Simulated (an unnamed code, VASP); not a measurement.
# Cross-check of Pd (Pd(100) film of 4 layers) between VASP and the unnamed code, part 2 of 2

Aim: how closely do two programs agree when they are given the same cell, functional and k mesh? The cell is taken from a series of runs on this material, whose earlier steps may have relaxed, scaled, displaced or heated it; both programs get it as it stands.

VASP 6.6.1 and the unnamed code.

So far: Set-up; VASP: zone-centre phonons, PBE.

**3. The unnamed code: zone-centre phonons, PBE**

Level of this step: the unnamed code beside VASP: Kohn-Sham DFT, plane waves, PBE (unnamed code).

The unnamed code runs on its default PAW (the set named soft_2) files.

The same cell, functional, mesh and smearing now go to the unnamed code, which takes its cutoff from its data sets.

Contents of input.yaml:

```yaml
crystal:
  lattice:
    - [2.7099735024, 0.0, 0.0]
    - [0.0, 2.7099735024, 0.0]
    - [0.0, 0.0, 35.4699997778]
  atoms:
    - { symbol: Pd, position: [0.0, 0.0, 0.1514958401] }
    - { symbol: Pd, position: [0.5, 0.5, 0.2085052597] }
    - { symbol: Pd, position: [0.0, 0.0, 0.2661211882] }
    - { symbol: Pd, position: [0.5, 0.5, 0.3231306078] }
  periodic: [true, true, false]
kpoints:
  mp_grid: { grid: [6, 6, 1] }
hamiltonian:
  xc: pbe
scf:
  occupations: { method: methfessel_paxton, width: 0.2 }
output:
  eigenvalues: true
phonons:
  method: dfpt
  qmesh: [2, 2, 1]
  temperatures: { t_max: 1000, t_step: 50 }
  qpath:
    path: [[0.0, 0.0, 0.0], [0.0, 0.5, 0.0], [0.5, 0.5, 0.0], [0.0, 0.0, 0.0]]
    npoints: 10
```

Started as:

```sh
> dft run input.yaml --threads 4 --pin off --max-ram 16384MiB --backend cpu --events-out ev --progress --plain --runs-dir out
```

Numbers of over 12 decimals in the logs are rounded to 6 here.

What it wrote:

```text
Warning: crystal.symmetry: narrowed to the stabiliser of the run's FFT grids — unitary ops 16 → 8. A phonons.method: dfpt run fills in the rows of the dynamical matrix that it does not solve by its symmetry operations, which is exact only for operations that map its FFT grids onto themselves: filled in by any other, the frequencies could depend on the order in which like atoms are typed, or, by more than the grids' own error, on where the crystal sits among the grids' points. Excluded: 8 operations. The run can therefore solve more perturbations, solve them on more k-points, or both, and cost more. [rest of the remark cut]
Engine: dft, aarch64-unknown-linux-gnu
Pseudopotentials: kind: paw
Pseudopotential: Pd, paw, valence charge 18, recommended cutoff 420 eV (normal), Pd.paw
Functional definition: PBE
  parameter kappa = 0.804
  parameter beta = 0.066725
  exchange = pbe_x(kappa = kappa, mu = beta*pi^2/3)
  correlation = pbe_c(beta = beta)
Crystal: 4 atoms, lattice volume = 260.490 Å³
Basis set: ecut = 420 eV, 5187 PW (Γ), exchange–correlation on 40×40×480 points (8 copies of the dense FFT grid, shifted against one another)
Bands: 44, of which v1, the nominal top of the filled ones, is band 36 counted from 1 (35 counted from 0)
Symmetry: 16 space group operations
k-points: 10 of 36 (irreducible under 8 space group operations)
Non-local potential: Pd, projectors of the file, l = 0: 2, l = 1: 2, l = 2: 2, l = 3: 1
PAW form: soft (Blöchl's): semilocal exchange-correlation on the pseudo side does not see the compensation charge
PAW one-centre angular grid: Pd, 590 points (default); XC on 64 Gauss nodes
Initial density: superposition of atomic densities (neutral atoms: chi_scale 0, normalization atom), corrected by the library's trained network
Initial wavefunctions: pseudopotential atomic-orbital guess
Functional: x = pbe(κ = 0.804, μ = 0.219515), c = pbe(β = 0.066725)
SCF iter   1: F=—  HF=-27889.954630 eV  |F-HF|=—  |Δ(HF+E_count)|=         —  Δρ=8.21e-3  dr2=6.36e-1  ethr=1.77e-3  ⟨swp⟩=20.3  Hψ=3683  notcnv=0
preconditioner: auto → LDOS  [metal: Δε(μ)=0.049 eV  Ē_g=7.096 eV  σ=0.200 eV  W_gap=0.21  n_scr=24 (ndim 8)  ℏωp=14.6 eV  f_vac=0.727  D(μ)=11.21/eV (n_scr^D=98)  β→1.0]
SCF iter   2: F=—  HF=-27889.939177 eV  |F-HF|=—  |Δ(HF+E_count)|=   1.55e-2  S|Δr|=    0.00e0  Δρ=5.74e-3  dr2=2.15e-1  ethr=8.84e-4  ⟨swp⟩=2.2  Hψ=543  notcnv=0  defer=17
SCF iter   3: F=—  HF=-27889.935403 eV  |F-HF|=—  |Δ(HF+E_count)|=   3.77e-3  S|Δr|=    0.00e0  Δρ=2.39e-3  dr2=1.13e-1  ethr=2.99e-4  ⟨swp⟩=2.0  Hψ=608  notcnv=0  defer=17
SCF iter   4: F=—  HF=-27889.930704 eV  |F-HF|=—  |Δ(HF+E_count)|=   4.70e-3  S|Δr|=    0.00e0  Δρ=8.99e-4  dr2=4.53e-3  ethr=1.57e-4  ⟨swp⟩=2.0  Hψ=534  notcnv=0  defer=17
SCF iter   5: F=—  HF=-27889.931367 eV  |F-HF|=—  |Δ(HF+E_count)|=   6.63e-4  S|Δr|=    0.00e0  Δρ=2.53e-4  dr2=1.51e-4  ethr=6.29e-6  ⟨swp⟩=3.2  Hψ=781  notcnv=0  defer=17
SCF iter   6: F=—  HF=-27889.931469 eV  |F-HF|=—  |Δ(HF+E_count)|=   1.01e-4  S|Δr|=    0.00e0  Δρ=7.15e-5  dr2=1.69e-5  ethr=2.10e-7  ⟨swp⟩=3.5  Hψ=984  notcnv=0  defer=17
SCF iter   7: F=—  HF=-27889.931463 eV  |F-HF|=—  |Δ(HF+E_count)|=   5.15e-6  S|Δr|=    0.00e0  Δρ=2.65e-5  dr2=2.09e-6  ethr=2.35e-8  ⟨swp⟩=3.4  Hψ=940  notcnv=0  defer=17
SCF iter   8: F=—  HF=-27889.931364 eV  |F-HF|=—  |Δ(HF+E_count)|=   9.97e-5  S|Δr|=    0.00e0  Δρ=1.29e-5  dr2=7.61e-7  ethr=2.90e-9  ⟨swp⟩=3.1  Hψ=847  notcnv=0  defer=11
SCF iter   9: F=—  HF=-27889.931364 eV  |F-HF|=—  |Δ(HF+E_count)|=   1.63e-7  S|Δr|=    0.00e0  Δρ=4.41e-6  dr2=1.34e-7  ethr=1.06e-9  ⟨swp⟩=3.0  Hψ=792  notcnv=0  defer=11
SCF iter  10: F=—  HF=-27889.931364 eV  |F-HF|=—  |Δ(HF+E_count)|=   1.92e-8  S|Δr|=    0.00e0  Δρ=9.42e-7  dr2=4.57e-9  ethr=1.86e-10  ⟨swp⟩=2.3  Hψ=672  notcnv=0  defer=11
SCF iter  11: F=—  HF=-27889.931364 eV  |F-HF|=—  |Δ(HF+E_count)|=   2.14e-8  S|Δr|=    0.00e0  Δρ=4.43e-7  dr2=5.37e-10  ethr=6.34e-12  ⟨swp⟩=3.8  Hψ=1022  notcnv=0  defer=11
SCF iter  12: F=—  HF=-27889.931364 eV  |F-HF|=—  |Δ(HF+E_count)|=   2.20e-9  S|Δr|=    0.00e0  Δρ=1.36e-7  dr2=1.11e-10  ethr=1.00e-12  ⟨swp⟩=3.0  Hψ=798  notcnv=0  defer=11
SCF iter  13: F=-27889.931364 eV  HF=-27889.931364 eV  |F-HF|=0.00e0  |Δ(HF+E_count)|=   1.02e-9  S|Δr|=    0.00e0  Δρ=2.35e-8  dr2=1.16e-12  ethr=1.00e-12  ⟨swp⟩=23.8  Hψ=3694  notcnv=0
SCF 1 converged in 13 iterations: F = -27889.931364 eV  dr2 = 1.16e-12
  greatest PAW one-centre occupation: 0.999 electrons in one spin orbital (limit 2), on the Pd atom at site 3 (counted from 0), in its partial waves of l = 0
phonons: the bands overlap, so this run is a metal and interpolates without the dipole-dipole term. If the crystal is really an insulator or semiconductor, its LO-TO splitting is missing
NSCF: frozen V_eff on 10 k-points
NSCF: frozen V_eff on 16 k-points
DFPT response loops at q = (0, 0, 0) (fractional): preconditioner auto → none (partly filled bands, converged f_vac=0.727); β = 0.50; Broyden in place of MSR1
NSCF: frozen V_eff on 32 k-points
DFPT response loops at q = (0, -0.5, 0) (fractional): mixed as the last ones told, above
NSCF: frozen V_eff on 32 k-points
DFPT response loops at q = (-0.5, -0.5, 0) (fractional): mixed as the last ones told, above
SCF converged after 13 iterations
Stability not checked: this state was not tested for a lower state beside it, because cold or Methfessel-Paxton smearing, or corrected tetrahedra, fill the levels in a way that the test cannot read (fill_not_monotonic; see scf.lower_state_search)
Free energy (F): -27889.931364 eV
Harris-Foulkes:  -27889.931364 eV  (|F-HF|=0.00e0)
Internal energy: -27889.895051 eV  (E = F + TS)
E sigma→0 (E₀):  -27889.922286 eV
Entropy (-TS):   -0.036313 eV (-9.078 meV/atom)
Fermi energy:    -5.070132 eV
--- Per-component energies (eV) ---
  E_band       = -2314.572282
  E_kinetic    = 2053.640947
  E_local      = -404221.485561  (includes V_loc(G=0)·N_el)
  E_nonlocal   = 870.298195
  E_hartree    = 200572.767581
  E_xc         = -672.303006
  E_vxc        = -843.076383  (∫ρ·V_xc dr)
  E_paw        = -15002.058192  (= ΣΔE_a)
  E_vpaw       = -1319.485223  (= ΣTr[D̂ρ^β])
  E_aug_tail   = 0.000828  (compensation charges beyond the density's cutoff)
  E_ewald      = 188509.244158
  E_smearing   = -0.036313  (= −TS)
  E_closure    = -0.000000  (closes the sum)
  Σ components = -27889.931364   (vs F -27889.931364, Δ=0.00e0)
--- Band table (eV; the first three rows and the last of 10) ---
  k-point 0: bands = [... 32 lower, -5.5342, -5.5342, -5.4656, -5.0915, -4.9824, -4.9395, -4.9395, -4.1232, ... 4 higher]
  k-point 1: bands = [... 32 lower, -6.0341, -5.9427, -5.4171, -5.4127, -5.1293, -4.9540, -4.9145, -2.9082, ... 4 higher]
  k-point 2: bands = [... 32 lower, -5.8840, -5.6572, -5.4429, -5.3668, -5.1818, -5.0966, -3.6086, -1.0950, ... 4 higher]
  k-point 9: bands = [... 32 lower, -4.4995, -4.4995, -4.2095, -4.2095, -0.2627, -0.2627, 1.9311, 1.9311, ... 4 higher]
  ° read free of the cell's end (the report's vacuum.weakly_bound_levels)
--- Phonons (Γ-DFPT): 8 representative perturbations + reference (Σ response iterations 43) ---
  ASR residual: 3.252e-5 → 0.000e0 eV/Å²; symmetrization residual: 4.731e-5 eV/Å²
  The last average, over the group as it would stand without the narrowing to the FFT grids, took up to 9.142e-6 eV/Å² of the zone centre's force constants
  ASR residual per site (eV/Å²): 2.55e-5 3.25e-5 2.96e-5 7.27e-6
  Γ frequencies (cm⁻¹): 0.00 0.00 0.00 45.43 45.43 85.13 96.76 96.76 132.99 132.99 155.74 202.09
--- Phonons (arbitrary-q DFPT): 3 irreducible q on the 2×2×1 mesh ---
  q = [0.0000, 0.0000, 0.0000] (star 1, of the zone-centre solve; hermiticity 1.01e-5, symmetrization 2.78e-12, taken by the last average 9.81e-7): -0.00 0.00 0.00 45.43 45.43 85.13 96.76 96.76 132.99 132.99 155.74 202.09
  q = [0.0000, -0.5000, 0.0000] (star 2, 12 solved perturbations on 16 of 36 k-point pairs; hermiticity 4.44e-6, symmetrization 3.10e-9, taken by the last average 8.38e-7): 62.72 62.72 102.54 102.54 103.94 103.94 125.72 125.72 184.61 184.61 222.70 222.70
  q = [-0.5000, -0.5000, 0.0000] (star 1, 8 solved perturbations in 104 linear systems a pass and spin channel, the states on 16 of 36 k-point pairs; hermiticity 5.30e-6, symmetrization 3.24e-9, taken by the last average 5.55e-7): 99.92 99.92 144.73 144.73 159.60 159.60 160.71 160.71 197.08 197.08 222.40 222.40
  sum rule: each row above includes the acoustic sum rule's correction from the zone centre's row sums; it moved no ω² by more than (0.29 cm⁻¹)²
  mesh force constants: q→R imaginary residual 1.00e-17; ASR residual 3.252e-5 → 0.000e0 eV/Å²; symmetrization residual 5.329e-15 eV/Å²
  interpolated dispersion: 31 rows × 12 modes
  density of states and harmonic sums: on the 24×24×1 q-mesh, interpolated from the force constants of a 2×2×1 supercell (no non-analytic term)
  largest difference from the sums on the solved wave vectors: F 1.21e-1 eV, S 1.83e-4 and C_V 6.12e-5 eV/K
  zero-point energy: 0.099508 eV/cell   skipped modes (ω ≤ 0): 7, of them read as no rigid motion or as one in doubt: 4 (3.472e-2 modes/cell left out, lowest -11.27 cm⁻¹)   left out of the sums: 3.33e-3 of the cell's modes: C_V's classical limit lies that fraction below 3 k_B per atom; for a crystal, a wire or a layer, F and S can be off by more, and a phonons.interpolated_qmesh denser along its periods is the remedy for the sampling
```

Elapsed: 3 min, on 4 threads of Arm Neoverse V1, shared host; peak memory 1.1 GiB.

Reading the cycles: dr2 is the Hartree energy of the density residual (eV), the measure of convergence; HF is the Harris–Foulkes estimate of the energy, which meets the free energy F at convergence.

**4. Comparison**

Known differences besides the potentials themselves: the unnamed code cuts the interaction across the vacuum, VASP repeats the sheet without a dipole correction; VASP's run holds the zone centre alone; the data sets hold 72 valence electrons in the unnamed code (on its default PAW (the set named soft_2) files) and 40 in VASP; the cutoff is 420 eV in the unnamed code and 500 eV in VASP. Total energies have different zeros and are not compared.

Both answers:

| quantity | unnamed code | VASP | difference |
| --- | --- | --- | --- |
| optical mode 1 to 2 (cm⁻¹) | 45.4 | 45.6 | -0.2 |
| optical mode 3 (cm⁻¹) | 85.1 | 84.6 | +0.61 % |
| optical mode 4 to 5 (cm⁻¹) | 96.8 | 96.6 | +0.15 % |
| optical mode 6 to 7 (cm⁻¹) | 133.0 | 132.2 | +0.56 % |
| optical mode 8 (cm⁻¹) | 155.7 | 154.9 | +0.53 % |
| optical mode 9 (cm⁻¹) | 202.1 | 201.1 | +0.51 % |

Modes are paired by rising frequency, not by their patterns, so a pair may set unlike modes beside each other; they are those without the splitting of longitudinal modes. Where the cell holds vacuum, a pressure given here is an average over it and none of the material.

**5. Outcome**

```yaml
r_m_s_difference_of_the_optical_zone_centre_modes_each_program_s_sorted_by_frequency_zone_centre_phonons_pbe: 0.60 cm⁻¹
difference_in_optical_mode_3_zone_centre_phonons_pbe: +0.6 %
```

The r.m.s. difference of the optical zone-centre modes, each program's sorted by frequency is 0.60 cm⁻¹ (zone-centre phonons, PBE). The data sets hold unlike numbers of valence electrons (72 in the unnamed code and 40 in VASP), so part of the differences may come from the potentials. Among the rows given in per cent, the largest difference of the zone-centre phonons, PBE pair is in optical mode 3, +0.6 %. Such differences can come from data sets, numerical settings and the points named under the comparisons, not from the functional's error against experiment.

[Lines on the potential files, build, host, timing and source positions are cut from VASP's logs without a mark.]

[Logs are printed without paths, hosts, clocks, repeated set-up lines and the standing remarks that a program may print on its own settings, such as how far it seeks lower states.]

[Hosts, paths, dates, database ids (printed as entryN), source tags and the programs' standing remarks are cut or masked in the printed files.]

[VASP runs that did not converge can be left out without a line of their own.]
